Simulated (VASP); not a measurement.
VASP input:

### KPOINTS
```
Automatic mesh
0
Gamma
6 6 6
0 0 0
```

INCAR:
```
SYSTEM = MgSe
PREC = Accurate
ENCUT = 400
EDIFF = 1E-6
NELM = 100
ALGO = Normal
LREAL = .FALSE.
LASPH = .TRUE.
ISMEAR = 0
SIGMA = 0.05
GGA = PE
LMAXMIX = 4
LWAVE = .FALSE.
LCHARG = .FALSE.
ISIF = 2
IBRION = 2
NSW = 0
EDIFFG = -0.01
```

**POSCAR**
```
MgSe
1
    0.0000000000     2.7300000000     2.7300000000
    2.7300000000     0.0000000000     2.7300000000
    2.7300000000     2.7300000000     0.0000000000
Mg Se
1 1
Direct
 -0.0128205128   0.0128205128   0.0311355311
  0.5000000000   0.5000000000   0.5000000000
```

POTCAR, in this order: Mg Se (PBE.64 set). Program: vasp_std.

Output of the run:

**standard output**
```
 POSCAR found type information on POSCAR MgSe
 POSCAR found :  2 types and       2 ions
 Reading from existing POTCAR
 Reading from existing POTCAR
 LDA part: xc-table for (Slater+PW92), standard interpolation
 POSCAR, INCAR and KPOINTS ok, starting setup
 WAVECAR not read
 entering main loop
       N       E                     dE             d eps       ncg     rms          rms(c)
DAV:   1     0.197870997628E+02    0.19787E+02   -0.30529E+03  1144   0.637E+02
DAV:   2    -0.695411450291E+01   -0.26741E+02   -0.26066E+02  1432   0.949E+01
DAV:   3    -0.776449078561E+01   -0.81038E+00   -0.81038E+00  1368   0.222E+01
DAV:   4    -0.776682763541E+01   -0.23368E-02   -0.23368E-02  1664   0.136E+00
DAV:   5    -0.776682950510E+01   -0.18697E-05   -0.18697E-05  1336   0.320E-02    0.300E+00
DAV:   6    -0.750406961310E+01    0.26276E+00   -0.54850E-01  1128   0.349E+00    0.192E+00
DAV:   7    -0.746003588372E+01    0.44034E-01   -0.23644E-01  1456   0.244E+00    0.954E-01
DAV:   8    -0.745964076081E+01    0.39512E-03   -0.91963E-03  1224   0.705E-01    0.216E-01
DAV:   9    -0.745960569364E+01    0.35067E-04   -0.12690E-04  1496   0.851E-02    0.123E-01
DAV:  10    -0.745962584665E+01   -0.20153E-04   -0.15066E-04  1512   0.702E-02    0.261E-02
DAV:  11    -0.745962087254E+01    0.49741E-05   -0.21080E-05  1264   0.230E-02    0.868E-03
DAV:  12    -0.745962096430E+01   -0.91766E-07   -0.70592E-07   696   0.600E-03
   1 F= -.74596210E+01 E0= -.74596210E+01  d E =-.304293E-15
```

### OUTCAR
```
------------------------ aborting loop because EDIFF is reached ----------------------------------------
  FORCE on cell =-STRESS in cart. coord.  units (eV):
  Direction    XX          YY          ZZ          XY          YZ          ZX
  --------------------------------------------------------------------------------------
  Total        0.7297136      0.4313049      0.3697553     -0.0179446      0.0000000      0.0000000
  in kB       28.7306263     16.9815382     14.5581784     -0.7065237      0.0000000      0.0000000
  external PRESSURE =      20.0901143 kB  Pullay stress =       0.0000000 kB
  volume of cell :       40.69
      direct lattice vectors                 reciprocal lattice vectors
     0.000000000  2.730000000  2.730000000    -0.183150183  0.183150183  0.183150183
     2.730000000  0.000000000  2.730000000     0.183150183 -0.183150183  0.183150183
     2.730000000  2.730000000  0.000000000     0.183150183  0.183150183 -0.183150183
 POSITION                                       TOTAL-FORCE (eV/Angst)
 -----------------------------------------------------------------------------------
      0.12000      2.78000      2.73000        -0.311227     -0.117192      0.000000
      2.73000      2.73000      2.73000         0.311227      0.117192      0.000000
 -----------------------------------------------------------------------------------
    total drift:                               -0.000100     -0.000044     -0.000000
  FREE ENERGIE OF THE ION-ELECTRON SYSTEM (eV)
  ---------------------------------------------------
  free  energy   TOTEN  =        -7.4596209643 eV

  energy  without entropy=       -7.4596209643  energy(sigma->0) =       -7.45962096
```
(Selected blocks of OUTCAR.)

Task: The run ends quietly. Is anything wrong with it?

Result: The cause: NSW = 0, so the ions never move. The run ends without an error. Against the sound run, the energy per atom (σ→0) goes up by 0.010 eV/atom; the pressure goes up by 0.43 GPa; the largest force increases by 0.325 eV/Å; the band gap rises by 0.01 eV. To mend it, set NSW = 40.

The mended run (PBE GGA, plane waves, VASP's PBE PAW potentials (set 64)) converges, and its OSZICAR ends with
```
   5 F= -.74805693E+01 E0= -.74805693E+01  d E =-.146359E-04
```

The compound is MgSe in the rock salt structure. The cell was not relaxed at this level, atoms are displaced from their ideal sites.
